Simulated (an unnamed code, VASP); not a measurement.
# KSrBr3: VASP beside the unnamed code, part 3 of 3

One calculation is typed for both programs; each brings its own data sets. How far apart do they land? The cell is generated by rule, not measured, and may not be a known phase. The cell is taken from a series of runs on this material, whose earlier steps may have relaxed, scaled, displaced or heated it; both programs get it as it stands.

VASP 6.6.1 and the unnamed code.

So far: Starting point; VASP: zone-centre phonons, PBE.

The structure was built from a prototype and need not be the compound's stable phase.

## (3) the unnamed code: zone-centre phonons, PBE

Level of this step: the unnamed code beside VASP: Kohn-Sham DFT, plane waves, PBE (unnamed code).

Unnamed-code runs on norm-conserving files, of PseudoDojo where its log says so.

The same cell, functional and mesh now go to the unnamed code, which takes its cutoff from its data sets.

The input, input.yaml:

```yaml
crystal:
  lattice:
    - [5.945034234, 0.0, 0.0]
    - [0.0, 5.945034234, 0.0]
    - [0.0, 0.0, 5.945034234]
  atoms:
    - { symbol: K, position: [0.0, 0.0, 0.0] }
    - { symbol: Sr, position: [0.5, 0.5, 0.5] }
    - { symbol: Br, position: [0.0, 0.5, 0.5] }
    - { symbol: Br, position: [0.5, 0.0, 0.5] }
    - { symbol: Br, position: [0.5, 0.5, 0.0] }
kpoints:
  mp_grid: { grid: [4, 4, 4] }
hamiltonian:
  xc: pbe
  pseudopotentials: { kind: nc, accuracy: standard }
scf:
  occupations: { method: fixed }
output:
  eigenvalues: true
phonons:
  method: dfpt
  dielectric: true
  rigid_motions: translations
```

The run is started by

```
dft run input.yaml --threads 4 --pin off --max-ram 8192MiB --backend cpu --events-out ev --progress --plain --runs-dir out
```

Numbers of over 12 decimals in the logs are rounded to 6 here.

The program printed:

```text
Engine: dft, x86_64-unknown-linux-gnu
Pseudopotentials: kind: nc
Pseudopotential: K, nc, valence charge 9, recommended cutoff 1006.821291 eV (normal), K.nc.paw (PseudoDojo's, or run here from an input of PseudoDojo's; its table is named by hamiltonian.pseudopotentials.accuracy)
Pseudopotential: Sr, nc, valence charge 10, recommended cutoff 925.187132 eV (normal), Sr.nc.paw (PseudoDojo's, or run here from an input of PseudoDojo's; its table is named by hamiltonian.pseudopotentials.accuracy)
Pseudopotential: Br, nc, valence charge 7, recommended cutoff 625.861884 eV (normal), Br.nc.paw (PseudoDojo's, or run here from an input of PseudoDojo's; its table is named by hamiltonian.pseudopotentials.accuracy)
Functional definition: PBE
  parameter kappa = 0.804
  parameter beta = 0.066725
  exchange = pbe_x(kappa = kappa, mu = beta*pi^2/3)
  correlation = pbe_c(beta = beta)
Crystal: 5 atoms, lattice volume = 210.118 Å³
Basis set: ecut = 1006.821291 eV, 15275 PW (Γ), exchange–correlation on 128×128×128 points (8 copies of the dense FFT grid, shifted against one another)
Bands: 25, of which v1, the nominal top of the filled ones, is band 20 counted from 1 (19 counted from 0)
Symmetry: 48 space group operations
k-points: 30 of 64 (irreducible under 2 space group operations, time reversal used)
Non-local potential: K, projectors of the file, l = 0: 2, l = 1: 2, l = 2: 2
Non-local potential: Sr, projectors of the file, l = 0: 2, l = 1: 2, l = 2: 2
Non-local potential: Br, projectors of the file, l = 0: 2, l = 1: 2, l = 2: 2
Initial density: superposition of atomic densities (chi_scale 0.1, normalization cell, long waves kept (reshape's long-wave potential 0.01 eV rms))
Initial wavefunctions: pseudopotential atomic-orbital guess
Functional: x = pbe(κ = 0.804, μ = 0.219515), c = pbe(β = 0.066725)
SCF iter   1: F=—  HF=-3045.003210 eV  |F-HF|=—  |Δ(HF+E_count)|=         —  Δρ=3.08e-2  dr2=3.85e0  ethr=3.10e-3  ⟨swp⟩=9.0  Hψ=4407  notcnv=0  defer=74
preconditioner: auto → Resta (q_TF=auto, 2.069 Å⁻¹)  ε∞=4.4  [insulator: Δε(μ)=2.935 eV  Ē_g=5.858 eV  n_scr=26 (ndim 8)  ℏωp=10.9 eV  f_vac=0.006  ε∞_Penn≈4.4]
SCF iter   2: F=—  HF=-3043.682054 eV  |F-HF|=—  |Δ(HF+E_count)|=    1.32e0  Δρ=1.35e-2  dr2=9.20e-1  ethr=3.10e-3  ⟨swp⟩=5.3  Hψ=1968  notcnv=0  defer=73
SCF iter   3: F=—  HF=-3043.319340 eV  |F-HF|=—  |Δ(HF+E_count)|=   3.63e-1  Δρ=3.92e-3  dr2=5.31e-2  ethr=2.30e-3  ⟨swp⟩=5.0  Hψ=1824  notcnv=0  defer=85
SCF iter   4: F=—  HF=-3043.324107 eV  |F-HF|=—  |Δ(HF+E_count)|=   4.77e-3  Δρ=7.55e-4  dr2=1.99e-3  ethr=1.33e-4  ⟨swp⟩=4.6  Hψ=1757  notcnv=0  defer=85
SCF iter   5: F=—  HF=-3043.326232 eV  |F-HF|=—  |Δ(HF+E_count)|=   2.13e-3  Δρ=2.50e-4  dr2=1.76e-4  ethr=4.97e-6  ⟨swp⟩=4.1  Hψ=1430  notcnv=0  defer=83
SCF iter   6: F=—  HF=-3043.326702 eV  |F-HF|=—  |Δ(HF+E_count)|=   4.70e-4  Δρ=4.78e-5  dr2=1.25e-5  ethr=4.41e-7  ⟨swp⟩=3.7  Hψ=1442  notcnv=0  defer=80
SCF iter   7: F=—  HF=-3043.326718 eV  |F-HF|=—  |Δ(HF+E_count)|=   1.58e-5  Δρ=1.64e-5  dr2=2.17e-6  ethr=3.13e-8  ⟨swp⟩=2.2  Hψ=1083  notcnv=0  defer=80
SCF iter   8: F=—  HF=-3043.326926 eV  |F-HF|=—  |Δ(HF+E_count)|=   2.08e-4  Δρ=3.77e-6  dr2=3.92e-8  ethr=5.42e-9  ⟨swp⟩=2.4  Hψ=1200  notcnv=0  defer=76
SCF iter   9: F=—  HF=-3043.326926 eV  |F-HF|=—  |Δ(HF+E_count)|=   4.88e-8  Δρ=7.33e-7  dr2=1.82e-9  ethr=9.79e-11  ⟨swp⟩=2.6  Hψ=1381  notcnv=0  defer=76
SCF iter  10: F=—  HF=-3043.326926 eV  |F-HF|=—  |Δ(HF+E_count)|=   4.42e-9  Δρ=2.33e-7  dr2=1.72e-10  ethr=4.54e-12  ⟨swp⟩=3.1  Hψ=1445  notcnv=0  defer=76
SCF iter  11: F=-3043.326926 eV  HF=-3043.326926 eV  |F-HF|=1.50e-11  |Δ(HF+E_count)|=  2.63e-10  Δρ=5.51e-8  dr2=1.05e-11  ethr=1.00e-12  ⟨swp⟩=26.5  Hψ=8804  notcnv=0
SCF 1 converged in 11 iterations: F = -3043.326926 eV  dr2 = 1.05e-11
DFPT response loops at Γ: preconditioner auto → none (the input reference at scf.mixing.eps_inf says where Resta's filter doesn't serve); β = 0.50; Broyden in place of MSR1
── the response to a field inside a basis, on 4×4×4 k-points: an SCF that follows is theirs, and a resumed run solves both again ──
Bands: 21, of which v1, the nominal top of the filled ones, is band 20 counted from 1 (19 counted from 0)
k-points: 4 of 64
Initial density: handed on by an earlier stage of this run
Initial wavefunctions: pseudopotential atomic-orbital guess (no wavefunctions were taken with the density)
Eigensolver: Dense (4 Hₖ)
SCF iter   1: F=—  HF=-3043.314591 eV  |F-HF|=—  |Δ(HF+E_count)|=         —  Δρ=6.55e-5  dr2=2.13e-6  ethr=1.00e-1
preconditioner: auto → Resta (q_TF=auto, 2.069 Å⁻¹)  ε∞=2.6  [insulator: Δε(μ)=4.242 eV  Ē_g=12.307 eV  n_scr=26 (ndim 8)  ℏωp=15.4 eV  f_vac=0.126  ε∞_Penn≈2.6]
SCF iter   2: F=—  HF=-3043.314596 eV  |F-HF|=—  |Δ(HF+E_count)|=   5.23e-6  Δρ=3.44e-5  dr2=5.74e-7  ethr=5.34e-9
SCF iter   3: F=-3043.314599 eV  HF=-3043.314599 eV  |F-HF|=1.74e-8  |Δ(HF+E_count)|=   2.26e-6  Δρ=1.96e-6  dr2=8.14e-9  ethr=1.43e-9
SCF 1 converged in 3 iterations: F = -3043.314599 eV  dr2 = 8.14e-9
DFPT response loops at Γ: mixed as the last ones told, above
SCF converged after 11 iterations
Free energy (F): -3043.326926 eV
Harris-Foulkes:  -3043.326926 eV  (|F-HF|=1.50e-11)
Internal energy: -3043.326926 eV  (E = F + TS)
E sigma→0 (E₀):  -3043.326926 eV
Fermi energy:    0.957589 eV
--- Per-component energies (eV) ---
  E_band       = -344.589112
  E_kinetic    = 887.770799
  E_local      = -2385.412655  (includes V_loc(G=0)·N_el)
  E_nonlocal   = 429.319092
  E_hartree    = 676.999512
  E_xc         = -827.258063
  E_vxc        = -630.265363  (∫ρ·V_xc dr)
  E_ewald      = -1824.745612
  E_smearing   = -0.000000  (= −TS)
  E_closure    = 0.000000  (closes the sum)
  Σ components = -3043.326926   (vs F -3043.326926, Δ=0.00e0)
--- Band table (eV; the first three rows and the last of 30) ---
  k-point 0: bands = [... 16 lower, 0.5033, 0.7068, 0.7068, 0.7068, 4.7040, 6.2153, 6.2153, 6.2153, ... 1 higher]
  k-point 1: bands = [... 16 lower, 0.3926, 0.4504, 0.6566, 0.6566, 5.2516, 6.3007, 6.7066, 6.7066, ... 1 higher]
  k-point 2: bands = [... 16 lower, 0.2172, 0.3995, 0.6349, 0.6349, 6.3365, 6.3996, 6.4324, 7.3852, ... 1 higher]
  k-point 29: bands = [... 16 lower, -0.3783, 0.9576, 0.9576, 0.9576, 6.0331, 7.3786, 7.3786, 7.3786, ... 1 higher]
--- Phonons (Γ-DFPT): 4 representative perturbations + reference, on 30 of 64 k-points (Σ response iterations 15) ---
  k mesh reduced under 2 symmetry operations, with k and −k counted as one. Each operation leaves every solved perturbation unchanged. A smaller set is not considered because the run solves the response to a homogeneous field
  ASR residual: 1.111e-4 → 0.000e0 eV/Å²; symmetrization residual: 4.876e-6 eV/Å²
  ASR residual per site (eV/Å²): 1.11e-4 4.13e-5 5.46e-5 5.46e-5 5.46e-5
  Γ frequencies (cm⁻¹): -52.59 -52.59 -52.59 -18.65 -18.65 -18.65 0.00 0.00 0.00 54.91 54.91 54.91 172.88 172.88 172.88
  ε∞ (high-frequency dielectric tensor):
        2.651338     0.000000     0.000000
        0.000000     2.651338     0.000000
        0.000000     0.000000     2.651338
  softest optical mode at Γ: -52.59 cm⁻¹; the repairs (sum rule, projections) moved no ω² at Γ by more than (1.13 cm⁻¹)²
  Born effective charges Z* (e; rows j = field, columns β = displacement):
    site 0:
         1.30364   -0.00000   -0.00000
        -0.00000    1.30364    0.00000
        -0.00000    0.00000    1.30364
    site 1:
         2.42090   -0.00000   -0.00000
         0.00000    2.42090    0.00000
         0.00000    0.00000    2.42090
    site 2:
        -1.99914   -0.00000   -0.00000
        -0.00000   -0.86270    0.00000
        -0.00000    0.00000   -0.86270
    site 3:
        -0.86270    0.00000    0.00000
         0.00000   -1.99914    0.00000
        -0.00000    0.00000   -0.86270
    site 4:
        -0.86270    0.00000    0.00000
        -0.00000   -0.86270    0.00000
        -0.00000    0.00000   -1.99914
  Z* charge neutrality: 1.363e-2 e pre-enforcement
  solved inside a basis spanned on kpoints, on 4×4×4 k-points, its susceptibility summed on 8×8×8: ε∞ is read to err by 7.5e-3, Z* by 1.8e-2 e (field_mesh: kpoints solves on kpoints); Z* is corrected for what the basis lacks
  optical modes at Γ without the LO–TO term, one row a degenerate level:
      ω (cm⁻¹)  modes    IR ((D/Å)²/amu)
        -52.59      3             4.6448
        -18.65      3             0.0000
         54.91      3             0.3046
        172.88      3             7.4397
  optical modes at Γ + LO–TO along q̂ = [1.0000, 0.0000, 0.0000]:
      ω (cm⁻¹)  modes    IR ((D/Å)²/amu)
        -52.59      2             3.0965
        -18.65      3             0.0000
[...]
optical modes at Γ + LO–TO along q̂ = [0.0000, 1.0000, 0.0000]:
      ω (cm⁻¹)  modes    IR ((D/Å)²/amu)
[...]
202.49      1             3.2552
  optical modes at Γ + LO–TO along q̂ = [0.0000, 0.0000, 1.0000]:
      ω (cm⁻¹)  modes    IR ((D/Å)²/amu)
        -52.59      2             3.0965
        -18.65      3             0.0000
         33.18      1             0.5082
         54.91      2             0.2031
         62.01      1             0.3663
        172.88      2             4.9598
        202.49      1             3.2552
```

Wall time 79 s (4 threads of AMD EPYC 7R13 (Zen 3), shared host); peak memory 2.9 GiB.

## (4) Comparison

Known differences besides the potentials themselves: fixed occupations in the unnamed code, narrow Gaussian smearing in VASP; VASP's response is taken on the typed mesh, the unnamed code refines its own for the field response alone; the cutoff is 1006.82 eV in the unnamed code and 500 eV in VASP. Total energies have different zeros and are not compared.

Compared:

| quantity | unnamed code | VASP | difference |
| --- | --- | --- | --- |
| ε∞ xx | 2.65 | 2.66 | -0.35 % |
| ε∞ yy | 2.65 | 2.66 | -0.35 % |
| ε∞ zz | 2.65 | 2.66 | -0.35 % |
| Born charge of K1 (mean of the diagonal) (e) | 1.30 | 1.31 | -0.01 |
| Born charge of Sr2 (mean of the diagonal) (e) | 2.42 | 2.42 | 0.00 |
| Born charge of Br3 (mean of the diagonal) (e) | -1.24 | -1.24 | 0.00 |
| optical mode 1 to 3 (imaginary, printed as negative) (cm⁻¹) | -52.6 | -53.2 | +0.6 |
| optical mode 4 to 6 (imaginary, printed as negative) (cm⁻¹) | -18.6 | -21.7 | +3.0 |
| optical mode 7 to 9 (cm⁻¹) | 54.9 | 53.9 | +1.82 % |
| optical mode 10 to 12 (cm⁻¹) | 172.9 | 174.9 | -1.13 % |

Modes are paired by rising frequency, not by their patterns, so a pair may set unlike modes beside each other; they are those without the splitting of longitudinal modes.

## (5) Summary of results

| Quantity | Value |
| --- | --- |
| r.m.s. difference of the optical zone-centre modes, each program's sorted by frequency (zone-centre phonons, PBE) | 1.9 cm⁻¹ |
| difference in optical mode 7 to 9 (zone-centre phonons, PBE) | +1.8 % |

What this shows: The r.m.s. difference of the optical zone-centre modes, each program's sorted by frequency is 1.9 cm⁻¹ (zone-centre phonons, PBE). Among the rows given in per cent, the largest difference of the zone-centre phonons, PBE pair is in optical mode 7 to 9, +1.8 %. Such differences can come from data sets, numerical settings and the points named under the comparisons, not from the functional's error against experiment.

[Lines on the potential files, build, host, timing and source positions are cut from VASP's logs without a mark.]

[Logs are printed without paths, hosts, clocks, repeated set-up lines and the standing remarks that a program may print on its own settings, such as how far it seeks lower states.]

[Hosts, paths, dates, database ids (printed as entryN), source tags and the programs' standing remarks are cut or masked in the printed files.]

[VASP runs that did not converge can be left out without a line of their own.]
